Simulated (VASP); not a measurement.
All values below come from PBE GGA, VASP's PBE PAW potentials (set 64) (plane waves; VASP).

VASP input:

INCAR:
```
LMAXMIX  =  6
ALGO  =  Normal
EDIFF  =  1E-6
NSW  =  60
SYSTEM  =  Hg
NELM  =  100   ! most electronic steps
IBRION  =  2
LWAVE  =  .False.
GGA  =  PE
PREC  =  Accurate
SIGMA  =  0.1   ! width (eV)
LCHARG  =  .False.
ISIF  =  3
ENCUT  =  480   ! plane-wave cut-off (eV)
EDIFFG  =  -0.01
ISMEAR  =  1   ! Methfessel-Paxton
LASPH  =  .True.
LREAL  =  .False.   ! projection in real space or not
```

**POSCAR**
```
Hg
1
    2.6411236367    -1.8598785863     0.0095617572
    2.6411236367     1.8598785863     0.0095617572
    1.3207588477     0.0000000000     2.9479430538
Hg
1
Direct
  0.0000000000   0.0000000000   0.0000000000
```

KPOINTS:
```
kpoints
0
G
 11 11 11
0 0 0
```

POTCAR, in this order: Hg (PBE.64 set). Program: vasp_std.

Output of the run:

### OUTCAR
```
 ion  position               nearest neighbor table
   1  0.000  0.000  0.000-
  LATTYP: Found a trigonal (rhomboedric) cell.
 ALAT       =     3.2302897985
 COS(alpha) =     0.3369958237
 Subroutine PRICEL returns:
 Original cell was already a primitive cell.
 Subroutine GETGRP returns: Found 12 space group operations
The static configuration has the point symmetry D_3d.
The dynamic configuration has the point symmetry D_3d.
 Subroutine INISYM returns: Found 12 space group operations
 Subroutine IBZKPT returns following result:
 Found    146 irreducible k-points:

 Following reciprocal coordinates:
            Coordinates               Weight
  0.000000  0.000000  0.000000      1.000000
  0.090909  0.000000  0.000000      6.000000
  0.181818  0.000000  0.000000      6.000000
  0.272727  0.000000  0.000000      6.000000
  0.363636  0.000000  0.000000      6.000000
  0.454545  0.000000  0.000000      6.000000
  0.090909  0.090909  0.000000      6.000000
  0.181818  0.090909  0.000000     12.000000
  0.272727  0.090909  0.000000     12.000000
  0.363636  0.090909  0.000000     12.000000
  0.454545  0.090909  0.000000     12.000000
 -0.454545  0.090909 -0.000000     12.000000
 -0.363636  0.090909 -0.000000     12.000000
 -0.272727  0.090909  0.000000     12.000000
 -0.181818  0.090909 -0.000000     12.000000
 -0.090909  0.090909  0.000000      6.000000
  0.181818  0.181818  0.000000      6.000000
  0.272727  0.181818  0.000000     12.000000
  0.363636  0.181818  0.000000     12.000000
  0.454545  0.181818  0.000000     12.000000
 -0.454545  0.181818 -0.000000     12.000000
 -0.363636  0.181818 -0.000000     12.000000
 -0.272727  0.181818  0.000000     12.000000
 -0.181818  0.181818  0.000000      6.000000
  0.272727  0.272727  0.000000      6.000000
  0.363636  0.272727  0.000000     12.000000
  0.454545  0.272727  0.000000     12.000000
 -0.454545  0.272727 -0.000000     12.000000
 -0.363636  0.272727 -0.000000     12.000000
 -0.272727  0.272727  0.000000      6.000000
  0.363636  0.363636  0.000000      6.000000
  0.454545  0.363636  0.000000     12.000000
 -0.454545  0.363636 -0.000000     12.000000
 -0.363636  0.363636  0.000000      6.000000
  0.454545  0.454545  0.000000      6.000000
 -0.454545  0.454545  0.000000      6.000000
  0.090909  0.090909  0.090909      2.000000
  0.181818  0.090909  0.090909      6.000000
  0.272727  0.090909  0.090909      6.000000
  0.363636  0.090909  0.090909      6.000000
   k-points           NKPTS =    146   k-points in BZ     NKDIM =    146   number of bands    NBANDS=     10
   number of dos      NEDOS =    301   number of ions     NIONS =      1
   total plane-waves  NPLWV =  13824
   dimension x,y,z NGX =    24 NGY =   24 NGZ =   24
   dimension x,y,z NGXF=    48 NGYF=   48 NGZF=   48
   ions per type =               1
   PREC   = accura    normal or accurate (medium, high low for compatibility)
   ISTART =      0    job   : 0-new  1-cont  2-samecut
   ICHARG =      2    charge: 1-file 2-atom 10-const
   ISPIN  =      1    spin polarized calculation?
   LNONCOLLINEAR =      F non collinear calculations
   LSORBIT =      F    spin-orbit coupling
   INIWAV =      1    electr: 0-lowe 1-rand  2-diag
   ENCUT  =  480.0 eV  35.28 Ry    5.94 a.u.   5.77  5.77  5.77*2*pi/ulx,y,z
   NELM   =    100;   NELMIN=  2; NELMDL= -5     # of ELM steps
   EDIFF  = 0.1E-05   stopping-criterion for ELM
   LREAL  =      F    real-space projection
   NLSPLINE    = F    spline interpolate recip. space projectors
   LMAXMIX     =    6 max onsite mixed and CHGCAR
...
```

File OSZICAR:
```
...
DAV:   9    -0.157867015218E+00   -0.29681E-04   -0.22552E-05  3158   0.485E-02    0.773E-03
DAV:  10    -0.157871632003E+00   -0.46168E-05   -0.65155E-06  3044   0.285E-02    0.993E-04
DAV:  11    -0.157871578064E+00    0.53939E-07   -0.40865E-08  1542   0.166E-03
   1 F= -.15787158E+00 E0= -.15793764E+00  d E =-.157872E+00
       N       E                     dE             d eps       ncg     rms          rms(c)
DAV:   1    -0.166568614397E+00   -0.86970E-02   -0.31394E-01  3130   0.600E+00    0.533E-01
DAV:   2    -0.160614769938E+00    0.59538E-02   -0.12650E-02  3056   0.154E+00    0.216E-01
DAV:   3    -0.159405202264E+00    0.12096E-02   -0.15139E-03  3062   0.469E-01    0.148E-01
DAV:   4    -0.159174246342E+00    0.23096E-03   -0.40423E-04  2970   0.240E-01    0.192E-02
DAV:   5    -0.159178859808E+00   -0.46135E-05   -0.33855E-05  3112   0.746E-02    0.118E-02
DAV:   6    -0.159179264727E+00   -0.40492E-06   -0.25105E-07  1556   0.575E-03
   2 F= -.15917926E+00 E0= -.15917509E+00  d E =-.130769E-02
       N       E                     dE             d eps       ncg     rms          rms(c)
DAV:   1    -0.230087755195E+00   -0.70909E-01   -0.28926E+00  3138   0.182E+01    0.158E+00
DAV:   2    -0.175325868255E+00    0.54762E-01   -0.11869E-01  3056   0.463E+00    0.646E-01
DAV:   3    -0.164363030288E+00    0.10963E-01   -0.13703E-02  3056   0.141E+00    0.433E-01
DAV:   4    -0.162275426295E+00    0.20876E-02   -0.37081E-03  2964   0.728E-01    0.587E-02
DAV:   5    -0.162312285806E+00   -0.36860E-04   -0.28426E-04  3102   0.223E-01    0.389E-02
DAV:   6    -0.162316870247E+00   -0.45844E-05   -0.30465E-06  3068   0.171E-02    0.919E-03
DAV:   7    -0.162316901180E+00   -0.30933E-07   -0.78853E-07  1498   0.115E-02
   3 F= -.16231690E+00 E0= -.16229456E+00  d E =-.444532E-02
       N       E                     dE             d eps       ncg     rms          rms(c)
DAV:   1    -0.444728927763E+00   -0.28241E+00   -0.12244E+01  3132   0.376E+01    0.318E+00
DAV:   2    -0.214424127263E+00    0.23030E+00   -0.51485E-01  3074   0.938E+00    0.130E+00
DAV:   3    -0.169679186030E+00    0.44745E-01   -0.56468E-02  3062   0.286E+00    0.839E-01
DAV:   4    -0.161457380719E+00    0.82218E-02   -0.14892E-02  2962   0.147E+00    0.121E-01
DAV:   5    -0.161588582795E+00   -0.13120E-03   -0.10599E-03  3098   0.442E-01    0.902E-02
DAV:   6    -0.161612566294E+00   -0.23983E-04   -0.17986E-05  3048   0.434E-02    0.145E-02
DAV:   7    -0.161612360752E+00    0.20554E-06   -0.30105E-06  2392   0.236E-02
   4 F= -.16161236E+00 E0= -.16157803E+00  d E =-.374078E-02
       N       E                     dE             d eps       ncg     rms          rms(c)
DAV:   1    -0.258656126149E+00   -0.97044E-01   -0.40356E+00  3108   0.220E+01    0.211E+00
DAV:   2    -0.180927784362E+00    0.77728E-01   -0.16745E-01  3056   0.578E+00    0.843E-01
DAV:   3    -0.165945554354E+00    0.14982E-01   -0.18718E-02  3054   0.167E+00    0.610E-01
DAV:   4    -0.162740032284E+00    0.32055E-02   -0.47149E-03  2960   0.825E-01    0.734E-02
DAV:   5    -0.162778748802E+00   -0.38717E-04   -0.40774E-04  3130   0.250E-01    0.506E-02
DAV:   6    -0.162784085006E+00   -0.53362E-05   -0.76388E-06  3028   0.328E-02    0.777E-03
DAV:   7    -0.162783810988E+00    0.27402E-06   -0.15760E-06  1522   0.164E-02
   5 F= -.16278381E+00 E0= -.16270935E+00  d E =-.491223E-02
       N       E                     dE             d eps       ncg     rms          rms(c)
DAV:   1    -0.164061117309E+00   -0.12770E-02   -0.51850E-02  3116   0.247E+00    0.225E-01
DAV:   2    -0.163066560657E+00    0.99456E-03   -0.21664E-03  3060   0.646E-01    0.906E-02
DAV:   3    -0.162875325833E+00    0.19123E-03   -0.24303E-04  3072   0.190E-01    0.640E-02
DAV:   4    -0.162834718886E+00    0.40607E-04   -0.62387E-05  2960   0.950E-02    0.754E-03
DAV:   5    -0.162835189723E+00   -0.47084E-06   -0.52290E-06  2900   0.290E-02
   6 F= -.16283519E+00 E0= -.16278958E+00  d E =-.496361E-02
       N       E                     dE             d eps       ncg     rms          rms(c)
DAV:   1    -0.172923895057E+00   -0.10089E-01   -0.42319E-01  3126   0.707E+00    0.652E-01
DAV:   2    -0.164754149908E+00    0.81697E-02   -0.17547E-02  3058   0.185E+00    0.261E-01
DAV:   3    -0.163159776391E+00    0.15944E-02   -0.19909E-03  3066   0.543E-01    0.185E-01
DAV:   4    -0.162822428298E+00    0.33735E-03   -0.52733E-04  2962   0.276E-01    0.218E-02
DAV:   5    -0.162827142575E+00   -0.47143E-05   -0.44931E-05  3128   0.841E-02    0.143E-02
DAV:   6    -0.162827361070E+00   -0.21849E-06   -0.40315E-07  1566   0.789E-03
   7 F= -.16282736E+00 E0= -.16279234E+00  d E =-.495578E-02
       N       E                     dE             d eps       ncg     rms          rms(c)
DAV:   1    -0.167930872148E+00   -0.51037E-02   -0.21249E-01  3128   0.499E+00    0.448E-01
DAV:   2    -0.163826454916E+00    0.41044E-02   -0.88122E-03  3052   0.129E+00    0.181E-01
DAV:   3    -0.163024103766E+00    0.80235E-03   -0.10105E-03  3050   0.386E-01    0.125E-01
DAV:   4    -0.162869091427E+00    0.15501E-03   -0.26671E-04  2970   0.196E-01    0.155E-02
DAV:   5    -0.162872030723E+00   -0.29393E-05   -0.21807E-05  3104   0.605E-02    0.930E-03
DAV:   6    -0.162872280336E+00   -0.24961E-06   -0.14667E-07  1496   0.447E-03
   8 F= -.16287228E+00 E0= -.16284537E+00  d E =-.500070E-02
       N       E                     dE             d eps       ncg     rms          rms(c)
DAV:   1    -0.164156759661E+00   -0.12847E-02   -0.53388E-02  3126   0.251E+00    0.229E-01
DAV:   2    -0.163126625408E+00    0.10301E-02   -0.22169E-03  3060   0.654E-01    0.921E-02
DAV:   3    -0.162924092191E+00    0.20253E-03   -0.25228E-04  3066   0.193E-01    0.645E-02
DAV:   4    -0.162880616095E+00    0.43476E-04   -0.66701E-05  2964   0.982E-02    0.770E-03
DAV:   5    -0.162881126200E+00   -0.51010E-06   -0.56256E-06  2904   0.301E-02
   9 F= -.16288113E+00 E0= -.16285632E+00  d E =-.500955E-02
       N       E                     dE             d eps       ncg     rms          rms(c)
DAV:   1    -0.163093392260E+00   -0.21278E-03   -0.86886E-03  3128   0.101E+00    0.923E-02
DAV:   2    -0.162922567030E+00    0.17083E-03   -0.36441E-04  3054   0.264E-01    0.371E-02
DAV:   3    -0.162889785291E+00    0.32782E-04   -0.41631E-05  3064   0.784E-02    0.257E-02
DAV:   4    -0.162884007900E+00    0.57774E-05   -0.10984E-05  2966   0.399E-02    0.312E-03
DAV:   5    -0.162884174367E+00   -0.16647E-06   -0.89408E-07  1488   0.123E-02
  10 F= -.16288417E+00 E0= -.16286125E+00  d E =-.501260E-02
       N       E                     dE             d eps       ncg     rms          rms(c)
DAV:   1    -0.169465523488E+00   -0.65815E-02   -0.15276E-01  3172   0.495E+00    0.588E-01
DAV:   2    -0.163615966614E+00    0.58496E-02   -0.16931E-02  3112   0.176E+00    0.176E-01
DAV:   3    -0.163125076908E+00    0.49089E-03   -0.12178E-03  3144   0.400E-01    0.160E-01
DAV:   4    -0.163033012776E+00    0.92064E-04   -0.11741E-04  2986   0.127E-01    0.917E-03
DAV:   5    -0.163032860830E+00    0.15195E-06   -0.75883E-06  3088   0.292E-02
  11 F= -.16303286E+00 E0= -.16299045E+00  d E =-.148686E-03
       N       E                     dE             d eps       ncg     rms          rms(c)
DAV:   1    -0.164126143625E+00   -0.10931E-02   -0.25318E-02  3172   0.201E+00    0.236E-01
DAV:   2    -0.163163555580E+00    0.96259E-03   -0.28061E-03  3114   0.716E-01    0.701E-02
DAV:   3    -0.163083082099E+00    0.80473E-04   -0.19919E-04  3144   0.162E-01    0.635E-02
DAV:   4    -0.163066624053E+00    0.16458E-04   -0.19594E-05  2982   0.521E-02    0.350E-03
DAV:   5    -0.163066517283E+00    0.10677E-06   -0.12146E-06  1610   0.120E-02
  12 F= -.16306652E+00 E0= -.16301642E+00  d E =-.182343E-03
```

**OUTCAR**
```
------------------------ aborting loop because EDIFF is reached ----------------------------------------
  FORCE on cell =-STRESS in cart. coord.  units (eV):
  Direction    XX          YY          ZZ          XY          YZ          ZX
  --------------------------------------------------------------------------------------
  Total       -0.0000101      0.0078292      0.0062463      0.0000000      0.0000000     -0.0035226
  in kB       -0.0005715      0.4433714      0.3537322      0.0000000      0.0000000     -0.1994862
  external PRESSURE =       0.2655107 kB  Pullay stress =       0.0000000 kB
  volume of cell :       28.29
      direct lattice vectors                 reciprocal lattice vectors
     2.548610494 -1.882006605 -0.046015272     0.194729026 -0.265673882 -0.080659313
     2.548610494  1.882006605 -0.046015272     0.194729026  0.265673882 -0.080659313
     1.212536602  0.000000000  2.927325614     0.006121976  0.000000000  0.339072932
 POSITION                                       TOTAL-FORCE (eV/Angst)
 -----------------------------------------------------------------------------------
      0.00000      0.00000     -0.00000         0.000000     -0.000000      0.000000
 -----------------------------------------------------------------------------------
    total drift:                                0.000000     -0.000000      0.000000
  FREE ENERGIE OF THE ION-ELECTRON SYSTEM (eV)
  ---------------------------------------------------
  free  energy   TOTEN  =        -0.1630665173 eV

  energy  without entropy=       -0.1629162347  energy(sigma->0) =       -0.16301642

 reached required accuracy - stopping structural energy minimisation
```
(Selected blocks of OUTCAR.)

File CONTCAR:
```
Hg
   1.00000000000000
     2.5486104943649353   -1.8820066054732456   -0.0460152723465247
     2.5486104943649353    1.8820066054732456   -0.0460152723465247
     1.2125366021394579    0.0000000000000000    2.9273256144785731
  Hg
     1
Direct
     0.0000000000000000    0.0000000000000000    0.0000000000000000
```

Energy and stress use the plane-wave basis of the starting cell.

The compound is Hg in the a10 structure. This run relaxes it. Symmetry was kept, so distortions that lower it aren't found. The start is the result of an earlier pass.
